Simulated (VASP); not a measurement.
The system is TlAgTe2.

```
Ag Te Tl
1.0
     4.66575    0.00000    0.00000
     0.00000    4.66575    0.00000
     0.00000    0.00000    6.49008
Ag Te Tl
1 2 1
Cartesian
  0.0000 0.0000 0.0000
  0.0000 2.3329 1.5033
  2.3329 0.0000 4.9867
  2.3329 2.3329 3.2450
```

The cell was built by a generator and needn't be a form met in nature.

Base run:

* Program: VASP 6.6.1
* Functional: PBE
* Potentials or basis: VASP PAW PBE potentials, release 64 (Ag, Te, Tl_d)
* Cutoff: 520 eV
* k mesh: 6 × 6 × 4
* Occupations: fermi-dirac, width 0.02 eV
* Spin: no spin polarisation

Its results: band gap on the k mesh none (metal or under the smearing width); pressure 1.1 GPa; largest force 0.119 eV/Å.

The run is repeated on the same cell with these changes: functional from PBE to r2SCAN. What comes out?

Band gap on the k mesh none (metal or under the smearing width); pressure -0.1 GPa; largest force 0.018 eV/Å.

Caveats: the PAW data sets were made with another functional, which shifts forces and pressure a little (some runs).

Not every run made on this cell is shown here.

Wall-clock times with 4 atoms in the input: PBE single point, 81 s; r2SCAN single point, 5.6 min. They ran on one MPI rank of AMD EPYC 7R13 (Zen 3). Launch command: `mpirun -np 1 vasp_std > vasp.out`. Each time covers all that its run computed. The hosts were shared with other jobs, which can slow a run.
